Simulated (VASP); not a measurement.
# LaTe (Fm-3m) in VASP: single point with PBEsol

Aim: the single point of LaTe with PBEsol.

All numbers are computed with VASP 6.6.1; they aren't measurements. Logs are shortened: lines on timing, memory, paths and dates and some standing lists are left out, and cuts for length are marked.

## 1. The cell of the first run

The structure is cubic, space group Fm-3m (No. 225). The conventional cell has a = 6.259 Å, b = 6.259 Å, c = 6.259 Å, α = 90.00°, β = 90.00°, γ = 90.00°. Within 4.1 Å of La (site symmetry m-3m) lie 6 Te at 3.13 Å. Te (site symmetry m-3m) has 6 La at 3.13 Å within 4.1 Å.

## 2. Single point, PBEsol

Input file INCAR:

```
SYSTEM = LaTe
PREC = Accurate
ENCUT = 520
EDIFF = 1E-7
ISMEAR = 0
SIGMA = 0.05
LREAL = .False.
LASPH = .True.
NELM = 60
ALGO = Normal
ISIF = 2
LWAVE = .False.
LCHARG = .False.
GGA = PS
NBANDS = 16
```

Input file KPOINTS:

```
regular mesh
0
Gamma
  12 12 12
  0 0 0
```

Input file POSCAR:

```
LaTe
1.0
    0.0000000000      3.1296400000      3.1296400000
    3.1296400000      0.0000000000      3.1296400000
    3.1296400000      3.1296400000      0.0000000000
La Te
1 1
Direct
    0.0000000000      0.0000000000      0.0000000000
    0.5000000000      0.5000000000      0.5000000000
```

Potentials or basis: VASP PAW PBE potentials, release 64 (La, Te).

Launch:

```
$ cat potpaw_PBE.64/La/POTCAR potpaw_PBE.64/Te/POTCAR > POTCAR
$ mpirun -np 1 vasp_std > vasp.out
```

OUTCAR:

```text
SYSTEM = LaTe
   PREC = Accurate
   ENCUT = 520
   EDIFF = 1E-7
   ISMEAR = 0
   LREAL = .False.
   LASPH = .True.
   NELM = 60
   ISIF = 2
   GGA = PS

 ion  position               nearest neighbor table
   1  0.000  0.000  0.000-   2 3.13   2 3.13   2 3.13   2 3.13   2 3.13   2 3.13
   2  0.500  0.500  0.500-   1 3.13   1 3.13   1 3.13   1 3.13   1 3.13   1 3.13

  LATTYP: Found a face centered cubic cell.
 ALAT       =     6.2592800000

  Lattice vectors:

 A1 = (   0.0000000000,   3.1296400000,   3.1296400000)
 A2 = (   3.1296400000,   0.0000000000,   3.1296400000)
 A3 = (   3.1296400000,   3.1296400000,   0.0000000000)

Analysis of symmetry for initial positions (statically):
=====================================================================
 Subroutine PRICEL returns:
 Original cell was already a primitive cell.

 Routine SETGRP: Setting up the symmetry group for a
 face centered cubic supercell.

 Subroutine GETGRP returns: Found 48 space group operations
 (whereof 48 operations were pure point group operations)
 out of a pool of 48 trial point group operations.

The static configuration has the point symmetry O_h .

Analysis of symmetry for dynamics (positions and initial velocities):
=====================================================================
 Subroutine PRICEL returns:
 Original cell was already a primitive cell.

 Routine SETGRP: Setting up the symmetry group for a
 face centered cubic supercell.

 Subroutine GETGRP returns: Found 48 space group operations
 (whereof 48 operations were pure point group operations)
 out of a pool of 48 trial point group operations.

The dynamic configuration has the point symmetry O_h .

 Subroutine INISYM returns: Found 48 space group operations
 (whereof 48 operations are pure point group operations),
 and found     1 'primitive' translations

----------------------------------------------------------------------------------------

                                     Primitive cell

  volume of cell :      61.3074

  direct lattice vectors                    reciprocal lattice vectors
     0.000000000  3.129640000  3.129640000    -0.159762784  0.159762784  0.159762784
     3.129640000  0.000000000  3.129640000     0.159762784 -0.159762784  0.159762784
     3.129640000  3.129640000  0.000000000     0.159762784  0.159762784 -0.159762784

  length of vectors
     4.425979333  4.425979333  4.425979333     0.276717259  0.276717259  0.276717259

  position of ions in fractional coordinates (direct lattice)
     0.000000000  0.000000000  0.000000000
     0.500000000  0.500000000  0.500000000

  ion indices of the primitive-cell ions
   primitive index   ion index
                 1           1
                 2           2

----------------------------------------------------------------------------------------

 KPOINTS: regular mesh

Automatic generation of k-mesh.
 Grid dimensions read from file:
 generate k-points for:   12   12   12

 Generating k-lattice:

  Cartesian coordinates                     Fractional coordinates (reciprocal lattice)
    -0.013313565  0.013313565  0.013313565     0.083333333  0.000000000  0.000000000
     0.013313565 -0.013313565  0.013313565     0.000000000  0.083333333  0.000000000
     0.013313565  0.013313565 -0.013313565     0.000000000  0.000000000  0.083333333

  Length of vectors
     0.023059772  0.023059772  0.023059772

  Shift w.r.t. Gamma in fractional coordinates (k-lattice)
     0.000000000  0.000000000  0.000000000

 Subroutine IBZKPT returns following result:
 ===========================================

 Found     72 irreducible k-points:

 Following reciprocal coordinates:
            Coordinates               Weight
  0.000000  0.000000  0.000000      1.000000
  0.083333  0.000000  0.000000      8.000000
  0.166667  0.000000  0.000000      8.000000
  0.250000  0.000000  0.000000      8.000000
  0.333333  0.000000  0.000000      8.000000
  0.416667  0.000000  0.000000      8.000000
[... 16 lines left out ...]
  0.500000  0.166667  0.000000     24.000000
 -0.416667  0.166667  0.000000     24.000000
 [... further k-points ...]
   k-points           NKPTS =     72   k-points in BZ     NKDIM =     72   number of bands    NBANDS=     16
   number of dos      NEDOS =    301   number of ions     NIONS =      2
   total plane-waves  NPLWV =  46656
   dimension x,y,z NGX =    36 NGY =   36 NGZ =   36
   dimension x,y,z NGXF=    72 NGYF=   72 NGZF=   72
   ions per type =               1   1
   NGX,Y,Z   is equivalent  to a cutoff of  13.52, 13.52, 13.52 a.u.
   NGXF,Y,Z  is equivalent  to a cutoff of  27.04, 27.04, 27.04 a.u.
 SYSTEM =  LaTe
   PREC   = accura    normal or accurate (medium, high low for compatibility)
   ISTART =      0    job   : 0-new  1-cont  2-samecut
   ICHARG =      2    charge: 1-file 2-atom 10-const
   ISPIN  =      1    spin polarized calculation?
   LNONCOLLINEAR =      F non collinear calculations
   LSORBIT =      F    spin-orbit coupling
   LASPH  =      T    aspherical Exc in radial PAW
   ENCUT  =  520.0 eV  38.22 Ry    6.18 a.u.   8.23  8.23  8.23*2*pi/ulx,y,z
   NELM   =     60;   NELMIN=  2; NELMDL= -5     # of ELM steps
   EDIFF  = 0.1E-06   stopping-criterion for ELM
   LREAL  =      F    real-space projection
   EDIFFG = 0.1E-05   stopping-criterion for IOM
   NSW    =      0    number of steps for IOM
   IBRION =     -1    ionic relax: 0-MD 1-quasi-New 2-CG
   NFREE  =      0    steps in history (QN), initial steepest desc. (CG)
   ISIF   =      2    stress and relaxation
   ISYM   =      2    0-nonsym 1-usesym 2-fastsym
   POTIM  = 0.5000    time-step for ionic-motion
   TEBEG  =    0.0;   TEEND  =   0.0 temperature during run
   PSTRESS=    0.0 pullay stress
   NELECT =      17.0000    total number of electrons
   NUPDOWN=      -1.0000    fix difference up-down
   EMIN   =  10.00;   EMAX   =-10.00  energy-range for DOS
   EFERMI =   0.00;   METHOD = LEGACY
   ISMEAR =     0;   SIGMA  =   0.05  broadening in eV -4-tet -1-fermi 0-gaus
   EFERMI_NEDOS =   21; number of points for ismear=-14 and -15
   IALGO  =     38    algorithm
   IMIX   =      4    mixing-type and parameters
     AMIX     =   0.40;   BMIX     =  1.00
     AMIX_MAG =   1.60;   BMIX_MAG =  1.00
  volume/ion in A,a.u.               =      30.65       206.86
  Fermi-wavevector in a.u.,A,eV,Ry     =   1.067546  2.017370 15.505952  1.139655
  Thomas-Fermi vector in A             =   2.203166
   LORBIT       =      0    0 simple, 1 ext, 2 COOP (PROOUT), +10 PAW based schemes
   GGA     = PS    functional components
   LHFCALC =     F    Hartree Fock is set to
   AEXX    =    0.0000 exact exchange contribution
   IVDW    =     0    specifies the selected vdW correction
   LEPSILON=     F    determine dielectric tensor
   LRPA    =     F    only Hartree local field effects (RPA)
 non-spin polarized calculation
 Gauss-broadening in eV      SIGMA  =   0.05
  energy-cutoff  :      520.00
  volume of cell :       61.31
 maximum number of plane-waves:      1676
 NGX is ok and might be reduce to    36
   NGX = 17   NGY = 17   NGZ = 17

 number of electron      17.0000001 magnetization

 Free energy of the ion-electron system (eV)
  ---------------------------------------------------
  ext. energy  EPLUGINS =         0.00000000
  ---------------------------------------------------
  free energy    TOTEN  =       -12.02561830 eV

  energy without entropy =      -12.02412945  energy(sigma->0) =      -12.02487387

 E-fermi :   9.0770     XC(G=0): -10.0435

 val. band max:        9.0215593014   @ k =   0.0833   0.0000   0.0000
 cond. band min:       9.0806278872   @ k =  -0.1667   0.2500   0.0833
 fundamental gap:      0.0590685858
 Fermi energy:         9.0769598105

 k-point     1 :       0.0000    0.0000    0.0000
  band No.  band energies     occupation
      1     -24.1056      2.00000
      2      -7.7909      2.00000
      3      -7.7909      2.00000
      4      -7.7909      2.00000
      5      -3.4259      2.00000
      6       6.8296      2.00000
[... 8 lines left out ...]
     15      10.9669      0.00000
     16      10.9669      0.00000

 k-point     2 :       0.0833    0.0000    0.0000
  band No.  band energies     occupation
      1     -24.1032      2.00000
      2      -7.8468      2.00000
      3      -7.7920      2.00000
      4      -7.7920      2.00000
      5      -3.3294      2.00000
      6       6.4707      2.00000
[... 8 lines left out ...]
     15      10.9682      0.00000
     16      10.9753      0.00000

 k-point     3 :       0.1667    0.0000    0.0000
  band No.  band energies     occupation
      1     -24.0967      2.00000
      2      -7.9904      2.00000
      3      -7.7950      2.00000
      4      -7.7950      2.00000
      5      -3.0695      2.00000
      6       5.7102      2.00000
[... 8 lines left out ...]
     15      10.9713      0.00000
     16      11.0024      0.00000

 k-point     4 :       0.2500    0.0000    0.0000
  band No.  band energies     occupation
      1     -24.0877      2.00000
      2      -8.1691      2.00000
      3      -7.7990      2.00000
      4      -7.7990      2.00000
      5      -2.7181      2.00000
      6       4.9048      2.00000
[... 8 lines left out ...]
     15      10.9757      0.00000
     16      11.0558      0.00000
[... 324 lines left out ...]
 k-point    22 :       0.4167    0.1667    0.0000
  band No.  band energies     occupation
      1     -24.0713      2.00000
      2      -8.3154      2.00000
      3      -7.8640      2.00000
      4      -7.8551      2.00000
      5      -2.4211      2.00000
      6       4.2557      2.00000
[... 8 lines left out ...]
     15      10.9458      0.00000
     16      11.1805      0.00000

 k-point    23 :       0.5000    0.1667    0.0000
  band No.  band energies     occupation
      1     -24.0667      2.00000
      2      -8.3833      2.00000
      3      -7.8870      2.00000
      4      -7.8446      2.00000
      5      -2.2668      2.00000
      6       4.0699      2.00000
[... 8 lines left out ...]
     15      10.9399      0.00000
     16      11.2570      0.00000

 k-point    24 :      -0.4167    0.1667    0.0000
  band No.  band energies     occupation
      1     -24.0661      2.00000
      2      -8.3944      2.00000
      3      -7.9079      2.00000
      4      -7.8275      2.00000
      5      -2.2116      2.00000
      6       3.9680      2.00000
[... 8 lines left out ...]
     15      10.9378      0.00000
     16      11.3665      0.00000

 [... further k-points ...]

------------------------ aborting loop because EDIFF is reached ----------------------------------------

  FORCE on cell =-STRESS in cart. coord.  units (eV):
  Direction    XX          YY          ZZ          XY          YZ          ZX
  --------------------------------------------------------------------------------------
  -------------------------------------------------------------------------------------
  Total        1.6760334      1.6760334      1.6760334     -0.0000000      0.0000000     -0.0000000
  in kB       43.8006053     43.8006053     43.8006053     -0.0000000      0.0000000     -0.0000000
  external PRESSURE =      43.8006053 kB  Pullay stress =       0.0000000 kB

 VOLUME and BASIS-vectors are now :
 -----------------------------------------------------------------------------
  energy-cutoff  :      520.00
  volume of cell :       61.31
      direct lattice vectors                 reciprocal lattice vectors
     0.000000000  3.129640000  3.129640000    -0.159762784  0.159762784  0.159762784
     3.129640000  0.000000000  3.129640000     0.159762784 -0.159762784  0.159762784
     3.129640000  3.129640000  0.000000000     0.159762784  0.159762784 -0.159762784

 POSITION                                       TOTAL-FORCE (eV/Angst)
 -----------------------------------------------------------------------------------
      0.00000      0.00000      0.00000         0.000000      0.000000      0.000000
      3.12964      3.12964      3.12964        -0.000000     -0.000000     -0.000000
 -----------------------------------------------------------------------------------
    total drift:                                0.000000      0.000000      0.000000

  FREE ENERGIE OF THE ION-ELECTRON SYSTEM (eV)
  ---------------------------------------------------
  free  energy   TOTEN  =       -12.0256182971 eV

  energy  without entropy=      -12.0241294514  energy(sigma->0) =      -12.02487387
```

It took 2.4 min on 1 thread of Intel Xeon 8259CL, shared host; peak memory 0.28 GiB.

Results:

* Free energy: -12.0256 eV
* Pressure: 4.4 GPa
* Band gap on the k mesh: zero (an odd number of electrons rules out a gap without spin polarisation)

Caveat: the cell stands under pressure; the PAW data sets were made with another functional, which shifts forces and pressure a little; spin-orbit coupling is left out, which moves the levels of the heavy elements.

The gap in the log of VASP goes by the Fermi energy; the results here count the filled bands.